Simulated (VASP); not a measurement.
All values below come from PBE GGA, VASP's PBE PAW potentials (set 64) (plane waves; VASP).

VASP input:

File KPOINTS:
```
K-points
0
gamma
 3 3 3
```

POSCAR:
```
Al
1
  0.0000000000   8.1770789592   8.1770789592
  8.1770789592   0.0000000000   8.1770789592
  8.1770789592   8.1770789592   0.0000000000
Al
64
direct
  0.0000000000   0.0000000000   0.0000000000
  0.0000000000   0.0000000000   0.2500000000
  0.0000000000   0.0000000000   0.5000000000
  0.0000000000   0.0000000000   0.7500000000
  0.0000000000   0.2500000000   0.0000000000
  0.0000000000   0.2500000000   0.2500000000
  0.0000000000   0.2500000000   0.5000000000
  0.0000000000   0.2500000000   0.7500000000
  0.0000000000   0.5000000000   0.0000000000
  0.0000000000   0.5000000000   0.2500000000
  0.0000000000   0.5000000000   0.5000000000
  0.0000000000   0.5000000000   0.7500000000
  0.0000000000   0.7500000000   0.0000000000
  0.0000000000   0.7500000000   0.2500000000
  0.0000000000   0.7500000000   0.5000000000
  0.0000000000   0.7500000000   0.7500000000
  0.2500000000   0.0000000000   0.0000000000
  0.2500000000   0.0000000000   0.2500000000
  0.2500000000   0.0000000000   0.5000000000
  0.2500000000   0.0000000000   0.7500000000
  0.2500000000   0.2500000000   0.0000000000
  0.2500000000   0.2500000000   0.2500000000
  0.2500000000   0.2500000000   0.5000000000
  0.2500000000   0.2500000000   0.7500000000
  0.2500000000   0.5000000000   0.0000000000
  0.2500000000   0.5000000000   0.2500000000
  0.2500000000   0.5000000000   0.5000000000
  0.2500000000   0.5000000000   0.7500000000
  0.2500000000   0.7500000000   0.0000000000
  0.2500000000   0.7500000000   0.2500000000
  0.2500000000   0.7500000000   0.5000000000
  0.2500000000   0.7500000000   0.7500000000
  0.5000000000   0.0000000000   0.0000000000
  0.5000000000   0.0000000000   0.2500000000
  0.5000000000   0.0000000000   0.5000000000
  0.5000000000   0.0000000000   0.7500000000
  0.5000000000   0.2500000000   0.0000000000
  0.5000000000   0.2500000000   0.2500000000
  0.5000000000   0.2500000000   0.5000000000
  0.5000000000   0.2500000000   0.7500000000
  0.5000000000   0.5000000000   0.0000000000
  0.5000000000   0.5000000000   0.2500000000
  0.5000000000   0.5000000000   0.5000000000
  0.5000000000   0.5000000000   0.7500000000
  0.5000000000   0.7500000000   0.0000000000
  0.5000000000   0.7500000000   0.2500000000
  0.5000000000   0.7500000000   0.5000000000
  0.5000000000   0.7500000000   0.7500000000
  0.7500000000   0.0000000000   0.0000000000
  0.7500000000   0.0000000000   0.2500000000
  0.7500000000   0.0000000000   0.5000000000
  0.7500000000   0.0000000000   0.7500000000
  0.7500000000   0.2500000000   0.0000000000
  0.7500000000   0.2500000000   0.2500000000
  0.7500000000   0.2500000000   0.5000000000
  0.7500000000   0.2500000000   0.7500000000
  0.7500000000   0.5000000000   0.0000000000
  0.7500000000   0.5000000000   0.2500000000
  0.7500000000   0.5000000000   0.5000000000
  0.7500000000   0.5000000000   0.7500000000
  0.7500000000   0.7500000000   0.0000000000
  0.7500000000   0.7500000000   0.2500000000
  0.7500000000   0.7500000000   0.5000000000
  0.7500000000   0.7500000000   0.7500000000
```

**INCAR**
```
ISIF = 2   # forces and stress, cell fixed
POTIM = 0.015   # step
LPHON_DISPERSION = .TRUE.
ENCUT = 400
IBRION = 6   # finite differences
GGA = PE
LASPH = .TRUE.
LREAL = .FALSE.   # projection in real space or not
ISMEAR = 1   # Methfessel-Paxton
PREC = Accurate
EDIFF = 1E-7
NELM = 100   # most electronic steps
ALGO = Normal   # blocked Davidson
LWAVE = .FALSE.
NSW = 1   # most ionic steps
SIGMA = 0.1   # width (eV)
NFREE = 2
LCHARG = .FALSE.
SYSTEM = Al
```

QPOINTS:
```
k-points along high-symmetry lines
13
Line-mode
Cartesian
  0.000000   0.000000   0.000000 ! GAMMA
  0.000000   0.244586   0.000000 ! X

  0.000000   0.244586   0.000000 ! X
  0.061147   0.244586   0.061147 ! U

  0.183440   0.183440   0.000000 ! K
  0.000000   0.000000   0.000000 ! GAMMA

  0.000000   0.000000   0.000000 ! GAMMA
  0.122293   0.122293   0.122293 ! L

  0.122293   0.122293   0.122293 ! L
  0.122293   0.244586   0.000000 ! W

  0.122293   0.244586   0.000000 ! W
  0.000000   0.244586   0.000000 ! X
```

POTCAR, in this order: Al (PBE.64 set). Program: vasp_std.

The run wrote:

File OSZICAR:
```
       N       E                     dE             d eps       ncg     rms          rms(c)
DAV:   1     0.216091350450E+03    0.21609E+03   -0.56947E+04  1032   0.968E+02
DAV:   2    -0.213586097453E+03   -0.42968E+03   -0.40424E+03  1204   0.134E+02
DAV:   3    -0.240668883209E+03   -0.27083E+02   -0.25726E+02  1271   0.275E+01
DAV:   4    -0.241297556531E+03   -0.62867E+00   -0.61862E+00  1176   0.427E+00
DAV:   5    -0.241307797333E+03   -0.10241E-01   -0.10211E-01  1175   0.594E-01    0.997E+00
DAV:   6    -0.240512515262E+03    0.79528E+00   -0.10878E-01  1160   0.793E-01    0.582E+00
DAV:   7    -0.239932970208E+03    0.57955E+00   -0.27038E-01  1109   0.116E+00    0.854E-01
DAV:   8    -0.239926917137E+03    0.60531E-02   -0.43269E-03  1224   0.140E-01    0.588E-02
DAV:   9    -0.239926819976E+03    0.97161E-04   -0.69458E-05  1165   0.167E-02    0.123E-02
DAV:  10    -0.239926772825E+03    0.47151E-04   -0.10292E-06  1216   0.243E-03    0.105E-02
DAV:  11    -0.239926769436E+03    0.33887E-05   -0.37805E-08   694   0.469E-04    0.152E-03
DAV:  12    -0.239926769255E+03    0.18152E-06   -0.55272E-09   656   0.220E-04    0.391E-04
DAV:  13    -0.239926769655E+03   -0.40037E-06   -0.16966E-09   603   0.811E-05    0.109E-04
DAV:  14    -0.239926769689E+03   -0.34275E-07   -0.27062E-10   596   0.452E-05
   1 F= -.23992677E+03 E0= -.23994029E+03  d E =0.405604E-01
 Found     1 degrees of freedom:
       N       E                     dE             d eps       ncg     rms          rms(c)
DAV:   1    -0.239926321596E+03    0.44806E-03   -0.25248E-02  1554   0.370E-01    0.502E-02
DAV:   2    -0.239926321395E+03    0.20043E-06   -0.95600E-04  1752   0.719E-02    0.293E-02
DAV:   3    -0.239926315468E+03    0.59273E-05   -0.38394E-05  1750   0.137E-02    0.176E-02
DAV:   4    -0.239926313942E+03    0.15262E-05   -0.64791E-06  1735   0.497E-03    0.787E-03
DAV:   5    -0.239926314075E+03   -0.13341E-06   -0.10188E-06  1774   0.210E-03    0.199E-03
DAV:   6    -0.239926314096E+03   -0.21299E-07   -0.52073E-08   909   0.517E-04
   2 F= -.23992631E+03 E0= -.23993983E+03  d E =0.405478E-01
       N       E                     dE             d eps       ncg     rms          rms(c)
DAV:   1    -0.239926381591E+03   -0.67516E-04   -0.90272E-02  1552   0.646E-01    0.943E-02
DAV:   2    -0.239926342637E+03    0.38954E-04   -0.35075E-03  1736   0.136E-01    0.567E-02
DAV:   3    -0.239926319000E+03    0.23638E-04   -0.15495E-04  1750   0.272E-02    0.329E-02
DAV:   4    -0.239926313477E+03    0.55228E-05   -0.25444E-05  1752   0.987E-03    0.144E-02
DAV:   5    -0.239926314023E+03   -0.54625E-06   -0.36233E-06  1789   0.401E-03    0.380E-03
DAV:   6    -0.239926314096E+03   -0.73211E-07   -0.18464E-07  1151   0.968E-04
   3 F= -.23992631E+03 E0= -.23993983E+03  d E =0.405478E-01
```

File OUTCAR:
```
------------------------ aborting loop because EDIFF is reached ----------------------------------------
  FORCE on cell =-STRESS in cart. coord.  units (eV):
  Direction    XX          YY          ZZ          XY          YZ          ZX
  --------------------------------------------------------------------------------------
  Total      -17.1292020    -17.1292320    -17.1292320      0.0000000     -0.0000000     -0.0000000
  in kB      -25.0970769    -25.0971209    -25.0971209      0.0000000     -0.0000000     -0.0000000
  external PRESSURE =     -25.0971063 kB  Pullay stress =       0.0000000 kB
  volume of cell :     1093.51
      direct lattice vectors                 reciprocal lattice vectors
     0.000000000  8.177078959  8.177078959    -0.061146530  0.061146530  0.061146530
     8.177078959  0.000000000  8.177078959     0.061146530 -0.061146530  0.061146530
     8.177078959  8.177078959  0.000000000     0.061146530  0.061146530 -0.061146530
 POSITION                                       TOTAL-FORCE (eV/Angst)
 -----------------------------------------------------------------------------------
     -0.01500      0.00000      0.00000         0.060799     -0.000000      0.000000
      2.04427      2.04427      0.00000        -0.008720     -0.007777      0.000000
      4.08854      4.08854      0.00000        -0.000078     -0.000447      0.000000
      6.13281      6.13281      0.00000        -0.009038     -0.008197      0.000000
      2.04427      0.00000      2.04427        -0.008720     -0.000000     -0.007777
      4.08854      2.04427      2.04427         0.000627      0.000248      0.000248
      6.13281      4.08854      2.04427        -0.000395      0.000244      0.000918
      8.17708      6.13281      2.04427         0.002451      0.000039     -0.000039
      4.08854      0.00000      4.08854        -0.000078     -0.000000     -0.000447
      6.13281      2.04427      4.08854        -0.000395      0.000918      0.000244
      8.17708      4.08854      4.08854        -0.001455     -0.000000      0.000000
     10.22135      6.13281      4.08854        -0.000391      0.000910      0.000258
      6.13281      0.00000      6.13281        -0.009038     -0.000000     -0.008197
      8.17708      2.04427      6.13281         0.002451     -0.000039      0.000039
     10.22135      4.08854      6.13281        -0.000391      0.000258      0.000910
     12.26562      6.13281      6.13281         0.000602      0.000252      0.000252
      0.00000      2.04427      2.04427         0.002451     -0.000039     -0.000039
      2.04427      4.08854      2.04427        -0.000391      0.000258     -0.000910
      4.08854      6.13281      2.04427         0.000602      0.000252     -0.000252
      6.13281      8.17708      2.04427        -0.009038     -0.000000      0.008197
      2.04427      2.04427      4.08854        -0.000391     -0.000910      0.000258
      4.08854      4.08854      4.08854         0.001229     -0.000000      0.000000
      6.13281      6.13281      4.08854        -0.000395     -0.000918     -0.000244
      8.17708      8.17708      4.08854         0.002292     -0.000000      0.000001
      4.08854      2.04427      6.13281         0.000602     -0.000252      0.000252
      6.13281      4.08854      6.13281        -0.000395     -0.000244     -0.000918
      8.17708      6.13281      6.13281         0.000317      0.000004      0.000004
     10.22135      8.17708      6.13281        -0.000392     -0.000000     -0.001070
      6.13281      2.04427      8.17708        -0.009038      0.008197      0.000000
      8.17708      4.08854      8.17708         0.002292      0.000001      0.000000
     10.22135      6.13281      8.17708        -0.000392     -0.001070      0.000000
     12.26562      8.17708      8.17708        -0.001145     -0.000000      0.000000
      0.00000      4.08854      4.08854        -0.001455     -0.000000      0.000000
      2.04427      6.13281      4.08854        -0.000391      0.000910     -0.000258
      4.08854      8.17708      4.08854        -0.000078     -0.000000      0.000447
      6.13281     10.22135      4.08854        -0.000395      0.000918     -0.000244
      2.04427      4.08854      6.13281        -0.000391     -0.000258      0.000910
      4.08854      6.13281      6.13281         0.000627     -0.000248     -0.000248
      6.13281      8.17708      6.13281        -0.000386     -0.000000      0.001093
      8.17708     10.22135      6.13281         0.000317     -0.000004      0.000004
      4.08854      4.08854      8.17708        -0.000078      0.000447      0.000000
      6.13281      6.13281      8.17708        -0.000386      0.001093      0.000000
      8.17708      8.17708      8.17708        -0.002497     -0.000000      0.000000
     10.22135     10.22135      8.17708        -0.000392      0.001070      0.000000
      6.13281      4.08854     10.22135        -0.000395     -0.000244      0.000918
      8.17708      6.13281     10.22135         0.000317      0.000004     -0.000004
     10.22135      8.17708     10.22135        -0.000392     -0.000000      0.001070
     12.26562     10.22135     10.22135         0.000602     -0.000252     -0.000252
      0.00000      6.13281      6.13281         0.002451      0.000039      0.000039
      2.04427      8.17708      6.13281        -0.008720     -0.000000      0.007777
      4.08854     10.22135      6.13281         0.000627      0.000248     -0.000248
      6.13281     12.26562      6.13281        -0.000395      0.000244     -0.000918
      2.04427      6.13281      8.17708        -0.008720      0.007777      0.000000
      4.08854      8.17708      8.17708        -0.001110     -0.000000      0.000000
      6.13281     10.22135      8.17708        -0.000386     -0.001093      0.000000
      8.17708     12.26562      8.17708         0.002292     -0.000001      0.000000
      4.08854      6.13281     10.22135         0.000627     -0.000248      0.000248
      6.13281      8.17708     10.22135        -0.000386     -0.000000     -0.001093
      8.17708     10.22135     10.22135         0.000317     -0.000004     -0.000004
     10.22135     12.26562     10.22135        -0.000391     -0.000258     -0.000910
      6.13281      6.13281     12.26562        -0.000395     -0.000918      0.000244
      8.17708      8.17708     12.26562         0.002292     -0.000000     -0.000001
     10.22135     10.22135     12.26562        -0.000391     -0.000910     -0.000258
     12.26562     12.26562     12.26562         0.001229     -0.000000      0.000000
 -----------------------------------------------------------------------------------
    total drift:                               -0.000034      0.000000      0.000000
  FREE ENERGIE OF THE ION-ELECTRON SYSTEM (eV)
  ---------------------------------------------------
  free  energy   TOTEN  =      -239.9263140962 eV

  energy  without entropy=     -239.9668619343  energy(sigma->0) =     -239.93983004
```
(Selected blocks of OUTCAR.)

The cell is a 4×4×4 supercell, built from Al (fcc) and held at a volume stretched beyond equilibrium, hence the negative pressure.
